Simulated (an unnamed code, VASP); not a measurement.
# Pt (111) in two plane-wave programs, part 2 of 2

Wanted: the spread between two codes on one cell, functional and k mesh. The cell is taken from a series of runs on this material, whose earlier steps may have relaxed, scaled, displaced or heated it; both programs get it as it stands. Other levels of theory on this material are compared in a session of their own.

VASP 6.6.1 and the unnamed code.

So far: The structure; the unnamed code: single point, PBEsol; VASP: single point, PBEsol; Side by side.

## 5. VASP: single point, RPBE

Level of this step: RPBE; plane waves and PAW (Pt) (VASP).

With cell and atoms fixed, the geometry can't cause a difference; cores, projectors, grids and the points listed under the comparison can.

INCAR

```
SYSTEM = Pt
PREC = Accurate
ENCUT = 400
EDIFF = 1E-06
NELM = 120
ISMEAR = 1
SIGMA = 0.1
LREAL = .FALSE.
ALGO = Normal
GGA = RP
NBANDS = 43
LASPH = .TRUE.
LORBIT = 11
LWAVE = .FALSE.
LCHARG = .FALSE.
ISIF = 2
LDIPOL = .TRUE.
IDIPOL = 3
DIPOL = 0.5 0.5 0.5
LVHAR = .TRUE.
GGA_COMPAT = .FALSE.
NELMDL = -8
KPAR = 2
```

POSCAR

```
Pt
1.0
    2.7718585823      0.0000000000      0.0000000000
   -1.3859292911      2.4004999479      0.0000000000
    0.0000000000      0.0000000000     29.5792783313
Pt
7
Direct
    0.0000000000      0.0000000000      0.2641009312
    0.3333333333      0.6666666667      0.3433712787
    0.6666666667      0.3333333333      0.4216414879
    0.0000000000      0.0000000000      0.5000000000
    0.3333333333      0.6666666667      0.5783585120
    0.6666666667      0.3333333333      0.6566287213
    0.0000000000      0.0000000000      0.7358990688
```

KPOINTS

```
Automatic mesh
0
Gamma
12 12 1
0 0 0
```

PAW data sets: Pt (PBE family, release 64).

On the command line:

```bash
$ mpirun -np 2 vasp_std
```

Numbers of over 12 decimals in the logs are rounded to 6 here.

The log of the run:

```text
[banner, memory and clock lines left out]
running    2 mpi-ranks, on    1 nodes
[...]
[... a notice as in an earlier step ...]

 LDA part: xc-table for (Slater+PW92), standard interpolation
 POSCAR, INCAR and KPOINTS ok, starting setup
[...]
entering main loop
       N       E                     dE             d eps       ncg     rms          rms(c)
DAV:   1     0.407769588459E+03    0.40777E+03   -0.29519E+04  1650   0.119E+03
DAV:   2    -0.179394449597E+02   -0.42571E+03   -0.40592E+03  1945   0.274E+02
DAV:   3    -0.385600827447E+02   -0.20621E+02   -0.19032E+02  2016   0.529E+01
DAV:   4    -0.395482175971E+02   -0.98813E+00   -0.94545E+00  1977   0.106E+01
[...]
DAV:  31    -0.371837656759E+02   -0.22999E-05   -0.70488E-08   904   0.136E-03    0.743E-04
DAV:  32    -0.371837674178E+02   -0.17419E-05   -0.45543E-08   883   0.678E-04    0.118E-03
DAV:  33    -0.371837682612E+02   -0.84338E-06   -0.33708E-08   892   0.791E-04
   1 F= -.37183768E+02 E0= -.37182504E+02  d E =-.379273E-02
```

Parts of OUTCAR (step 5):

```text
  Total        1.5235529      1.5235529      2.0519632      0.0000000      0.0000000     -0.0000000
  in kB       12.4024587     12.4024587     16.7039738      0.0000000      0.0000000     -0.0000000
  external PRESSURE =      13.8362971 kB  Pullay stress =       0.0000000 kB

 POSITION                                       TOTAL-FORCE (eV/Angst)
 -----------------------------------------------------------------------------------
      0.00000      0.00000      7.81191        -0.000000      0.000000     -0.153253
     -0.00000      1.60033     10.15667        -0.000000     -0.000000      0.000111
      1.38593      0.80017     12.47185        -0.000000      0.000000     -0.001019
      0.00000      0.00000     14.78964        -0.000000      0.000000      0.000000
     -0.00000      1.60033     17.10743         0.000000     -0.000000      0.001019
      1.38593      0.80017     19.42260         0.000000      0.000000     -0.000111
      0.00000      0.00000     21.76736        -0.000000     -0.000000      0.153253
 -----------------------------------------------------------------------------------
    total drift:                               -0.000000      0.000000      0.000003

  FREE ENERGIE OF THE ION-ELECTRON SYSTEM (eV)
  ---------------------------------------------------
  free  energy   TOTEN  =       -37.1837682612 eV

  energy  without entropy=      -37.1799755287  energy(sigma->0) =      -37.18250402

[... 2 parts as in an earlier step ...]

[... 1 further part left out ...]
[key lines of the parts left out:]
E-fermi :   3.4548
```

## 6. The unnamed code: single point, RPBE

The same cell, functional, mesh and smearing now go to the unnamed code, which takes its cutoff from its data sets.

The cell is taken from a series of runs on this material, whose earlier steps may have relaxed, scaled, displaced or heated it; both programs get it as it stands.

input.yaml

```yaml
crystal:
  lattice:
    - [2.7718585823, 0.0, 0.0]
    - [-1.3859292911, 2.4004999479, 0.0]
    - [0.0, 0.0, 29.5792783313]
  atoms:
    - { symbol: Pt, position: [0.0, 0.0, 0.2641009316] }
    - { symbol: Pt, position: [0.3333333333, 0.6666666667, 0.3433712795] }
    - { symbol: Pt, position: [0.6666666667, 0.3333333333, 0.4216414884] }
    - { symbol: Pt, position: [0.0, 0.0, 0.5] }
    - { symbol: Pt, position: [0.3333333333, 0.6666666667, 0.5783585125] }
    - { symbol: Pt, position: [0.6666666667, 0.3333333333, 0.6566287221] }
    - { symbol: Pt, position: [0.0, 0.0, 0.7358990691] }
hamiltonian:
  xc: rpbe
kpoints:
  mp_grid: { grid: [12, 12, 1] }
scf:
  occupations: { method: methfessel_paxton, width: 0.1 }
  convergence: { dr2_threshold: 1.0e-09 }
efield:
  axis: 3
  dipole_correction: true
output:
  write_potential: true
  write_density: true
  volumetric_format: npy
```

On the command line:

```bash
$ dft run input.yaml --threads 2 --pin off --max-ram 4096MiB --backend cpu --events-out ev --progress --plain --runs-dir out
```

The log of the run:

```text
[...]
Crystal: 7 atoms, lattice volume = 196.816 Å³
Basis set: ecut = 420 eV, 3855 PW (Γ)
Bands: 76, of which v1, the nominal top of the filled ones, is band 63 counted from 1 (62 counted from 0)
Symmetry: 6 space group operations
k-points: 19 of 144 (time reversal used)
[...]
k-point 0: bands = [... 59 lower, 8.6739, 8.6739, 9.0232, 9.0232, 9.4458, 9.4458, 9.8232, 9.8232, ... 9 higher]
  k-point 1: bands = [... 59 lower, 8.6868, 8.7001, 8.9263, 9.0236, 9.0397, 9.4230, 9.4462, 9.8266, ... 9 higher]
  k-point 2: bands = [... 59 lower, 8.3633, 8.5583, 8.6886, 9.0152, 9.1617, 9.4372, 9.8303, 9.9949, ... 9 higher]
  k-point 18: bands = [... 59 lower, 9.5384, 9.7525, 9.7612, 9.7612, 14.6727, 14.6727, 14.6807, 15.2527, ... 9 higher]
[key lines of the parts left out:]
SCF converged after 13 iterations
Free energy (F): -87756.469283 eV
Fermi energy:    9.971823 eV
Dipole field:    D = -0.000001 V/Å  (p = -0.000001 e·Å, saw-weighted, corrected)
Work function:   Φ+ = 5.5152 eV   Φ− = 5.5151 eV
```

It took 18 s on 2 threads of Arm Neoverse V2, shared host; peak memory 0.6 GiB.

## 7. Comparison

What differs besides the data sets and the points named for the pairs above, as far as they apply: the data sets hold 126 valence electrons in the unnamed code (on its default PAW (the set named soft_2) files) and 70 in VASP. Total energies have different zeros and are not compared.

Both answers:

```tsv
quantity	unnamed code	VASP	difference
work function, lower of the two faces (eV)	5.52	5.51	0.00
work function, higher of the two faces (eV)	5.52	5.51	0.00
```

Where the cell holds vacuum, a pressure given here is an average over it and none of the material.

## 8. What came out

```yaml
difference_in_work_function_higher_of_the_two_faces_single_point_pbesol: 1.5e-4 eV
difference_in_work_function_higher_of_the_two_faces_single_point_rpbe: 0.0020 eV
```

The difference in work function, higher of the two faces is 1.5e-4 eV (single point, PBEsol). The data sets hold unlike numbers of valence electrons (126 in the unnamed code and 70 in VASP), so part of the differences may come from the potentials. 10 further pairs of this series are not shown here. How closely two codes agree says nothing of how well the functional describes the real material.

[Lines on the potential files, build, host, timing and source positions are cut from VASP's logs without a mark.]

[Logs are printed without paths, hosts, clocks, repeated set-up lines and the standing remarks that a program may print on its own settings, such as how far it seeks lower states.]

[Hosts, paths, dates, database ids (printed as entryN), source tags and the programs' standing remarks are cut or masked in the printed files.]

[VASP runs that did not converge can be left out without a line of their own.]
